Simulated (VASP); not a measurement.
**Li3Bi (strained cubic alkali pnictide (D0_3 / full Heusler)), r²SCAN single-point calculation: the unnamed code's output and VASP's**

```
Li Bi
1.0
     0.00000    3.35069    3.35069
     3.45122    0.00000    3.35069
     3.45122    3.35069    0.00000
Li Bi
3 1
Cartesian
  1.7256 1.6753 1.6753
  5.1768 5.0260 5.0260
  3.4512 3.3507 3.3507
  0.0000 0.0000 0.0000
```

The unnamed code printed

```
SCF 1 converged in 6 iterations: F = -13028.941894 eV  dr2 = 9.07e-9
  greatest PAW one-centre occupation: 0.999 electrons in one spin orbital (limit 2), on the Li atom at site 1 (counted from 0), in its partial waves of l = 0
NSCF: frozen V_eff on 7 k-points
SCF converged after 6 iterations
Free energy (F): -13028.941894 eV
Harris-Foulkes:  -13028.941894 eV  (|F-HF|=1.37e-8)
Internal energy: -13028.941894 eV  (E = F + TS)
E sigma→0 (E₀):  -13028.941894 eV
Fermi energy:    5.675533 eV
--- Per-component energies (eV) ---
  E_band       = -410.584656
  E_kinetic    = 368.578320
  E_local      = -2077.423817  (includes V_loc(G=0)·N_el)
  E_nonlocal   = 458.769729
  E_hartree    = 685.698508
  E_xc         = -171.126838
  E_vxc        = -199.959571  (∫ρ·V_xc dr)
  E_paw        = -10755.703697  (= ΣΔE_a)
  E_vpaw       = -345.498003  (= ΣTr[D̂ρ^β])
  E_aug_tail   = -0.000585  (compensation charges beyond the density's cutoff)
  E_vtau       = 13.555354  (kinetic-family band-sum trace: ∫τ·v_τ [+ j·A + Jᵃ·Aᵃ] dr)
  E_ewald      = -1538.609060
  E_core_change = 0.875547  (= ΣΔE_core)
  E_smearing   = -0.000000  (= −TS)
  E_closure    = -0.000000  (closes the sum)
  Σ components = -13028.941894   (vs F -13028.941894, Δ=0.00e0)
--- Forces (eV/Å), atoms counted from 1 ---
  atom   1  Li     0.00000000     0.00000000    -0.00000000
  atom   2  Li    -0.00000000     0.00000000     0.00000000
  atom   3  Li     0.00000000     0.00000000     0.00000000
  atom   4  Bi     0.00000000    -0.00000000    -0.00000000
  max |Σ_I F_I| component: 6.94e-18 eV/Å
--- Stress (GPa, compression-positive) ---
       -1.143318       0.000000       0.000000
        0.000000      -0.656206       0.000000
        0.000000       0.000000      -0.656206
  P = ⅓ Tr σ = -0.8186 GPa (-8.186 kbar)
--- Band table (eV; the first three rows and the last of 30) ---
  k-point 0: bands = ["-43.1531", "-42.2545", "-42.2485", "-16.7383", "-16.7383", "-16.7347", "-16.7166", "-16.7135", "-5.3211", "5.6569", "5.6569", "5.6755", "7.0773", "9.0251", "9.0251", "9.1004", "10.5621"]
  k-point 1: bands = ["-43.1530", "-42.2541", "-42.2489", "-16.7373", "-16.7371", "-16.7334", "-16.7164", "-16.7135", "-5.2098", "4.0388", "5.4243", "5.4672", "7.7236", "9.2222", "9.3566", "10.1830", "10.3965"]
  k-point 2: bands = ["-43.1529", "-42.2530", "-42.2500", "-16.7354", "-16.7351", "-16.7311", "-16.7156", "-16.7134", "-4.9599", "2.4073", "5.0675", "5.1976", "7.7293", "8.5321", "8.7289", "11.3212", "11.6904"]
  k-point 29: bands = ["-43.1528", "-42.2519", "-42.2511", "-16.7363", "-16.7318", "-16.7237", "-16.7166", "-16.7130", "-4.6117", "2.5087", "3.0776", "3.2896", "7.4976", "9.8162", "10.2027", "12.0626", "13.6709"]
```

Datasets and cutoffs are each program's own. VASP's cell holds 24 valence electrons and the unnamed code's 24. The unnamed code's stress includes a Pulay correction; VASP's doesn't.

Problem. What does VASP give for the same cell and level of theory?

Solution. gap between bands v and c 0.76 eV; least direct gap 1.51 eV; pressure -1.1 GPa.

From OUTCAR

```
k-points           NKPTS =     30   k-points in BZ     NKDIM =     30   number of bands    NBANDS=     20

   NELECT =      24.0000    total number of electrons

   dimension x,y,z NGX =    36 NGY =   36 NGZ =   36
   dimension x,y,z NGXF=    72 NGYF=   72 NGZF=   72

  energy-cutoff  :      520.00
  volume of cell :       77.49
      direct lattice vectors                 reciprocal lattice vectors
     0.000000000  3.350694616  3.350694616    -0.144876495  0.149222790  0.149222790
     3.451215455  0.000000000  3.350694616     0.144876495 -0.149222790  0.149222790
     3.451215455  3.350694616  0.000000000     0.144876495  0.149222790 -0.149222790

 k-points in reciprocal lattice and weights: KPOINTS created by Atomic Simulation Env
   0.00000000  0.00000000  0.00000000       0.005
   0.16666667 -0.00000000 -0.00000000       0.037
   0.33333333 -0.00000000 -0.00000000       0.037
   0.50000000  0.00000000  0.00000000       0.019
   0.16666667  0.16666667  0.00000000       0.019
   0.33333333  0.16666667  0.00000000       0.074
   0.50000000  0.16666667  0.00000000       0.074
  -0.33333333  0.16666667  0.00000000       0.074
   ...

 E-fermi :   3.9061

 k-point     1 :       0.0000    0.0000    0.0000
  band No.  band energies     occupation
      1     -45.0931      2.00000
      2     -44.2255      2.00000
      3     -44.2196      2.00000
      4     -18.4736      2.00000
      5     -18.4736      2.00000
      6     -18.4702      2.00000
      7     -18.4515      2.00000
      8     -18.4484      2.00000
      9      -7.1641      2.00000
     10       3.8086      2.00000
     11       3.8087      2.00000
     12       3.8280      2.00000
     13       5.3338      0.00000
     14       7.1627      0.00000
     15       7.1630      0.00000
     16       7.2357      0.00000
     17       8.6904      0.00000
     18       9.2465      0.00000
     19       9.2470      0.00000
     20      11.1294      0.00000

 k-point     2 :       0.1667   -0.0000   -0.0000
  band No.  band energies     occupation
      1     -45.0931      2.00000
      2     -44.2251      2.00000
      3     -44.2199      2.00000
      4     -18.4726      2.00000
      5     -18.4725      2.00000
      6     -18.4688      2.00000
      7     -18.4513      2.00000
      8     -18.4484      2.00000
      9      -7.0560      2.00000
     10       2.2209      2.00000
     11       3.5753      2.00000
     12       3.6181      2.00000
     13       5.9331      0.00000
     14       7.3583      0.00000
     15       7.4950      0.00000
     16       8.3517      0.00000
     17       8.5370      0.00000
     18       8.5807      0.00000
     19       9.5784      0.00000
     20      12.6729      0.00000

 k-point     3 :       0.3333   -0.0000   -0.0000
  band No.  band energies     occupation
      1     -45.0930      2.00000
      2     -44.2241      2.00000
      3     -44.2210      2.00000
      4     -18.4707      2.00000
      5     -18.4704      2.00000
      6     -18.4664      2.00000
      7     -18.4504      2.00000
      8     -18.4483      2.00000
      9      -6.8139      2.00000
     10       0.6029      2.00000
     11       3.2177      2.00000
     12       3.3483      2.00000
     13       5.9312      0.00000
     14       6.6624      0.00000
     15       6.8587      0.00000
     16       9.5496      0.00000
     17       9.8333      0.00000
     18      10.0423      0.00000
     19      11.5739      0.00000
     20      14.5835      0.00000

 k-point     4 :       0.5000    0.0000    0.0000
  band No.  band energies     occupation
      1     -45.0930      2.00000
      2     -44.2226      2.00000
      3     -44.2225      2.00000
      4     -18.4698      2.00000
      5     -18.4695      2.00000
      6     -18.4654      2.00000
      7     -18.4497      2.00000
      8     -18.4481      2.00000
      9      -6.6763      2.00000
     10      -0.0153      2.00000
     11       3.0781      2.00000
     12       3.2481      2.00000
     13       5.8762      0.00000
     14       6.3523      0.00000
     15       6.4918      0.00000
     16       9.8732      0.00000
     17      11.8244      0.00000
     18      12.1016      0.00000
     19      12.6204      0.00000
     20      12.9245      0.00000

 ...

  Total       -0.6562725     -0.5047389     -0.5047389      0.0000000      0.0000000      0.0000000
  in kB      -13.5682243    -10.4353149    -10.4353149      0.0000000      0.0000000      0.0000000
  external PRESSURE =     -11.4796180 kB  Pullay stress =       0.0000000 kB

 POSITION                                       TOTAL-FORCE (eV/Angst)
 -----------------------------------------------------------------------------------
      1.72561      1.67535      1.67535         0.000000     -0.000000     -0.000000
      5.17682      5.02604      5.02604        -0.000000      0.000000      0.000000
      3.45122      3.35069      3.35069        -0.000000     -0.000000     -0.000000
      0.00000      0.00000      0.00000         0.000000     -0.000000     -0.000000
 -----------------------------------------------------------------------------------
    total drift:                               -0.000000      0.000000      0.000000

  FREE ENERGIE OF THE ION-ELECTRON SYSTEM (eV)
  ---------------------------------------------------
  free  energy   TOTEN  =       -68.2167401379 eV

  energy  without entropy=      -68.2167401379  energy(sigma->0) =      -68.21674014
```

Timing: the r2SCAN single point behind this (4 atoms in its input) took 2.4 min on one MPI rank of Intel Xeon Platinum 8488C. Launch command: `mpirun -np 1 vasp_std`. The host was shared with other jobs.
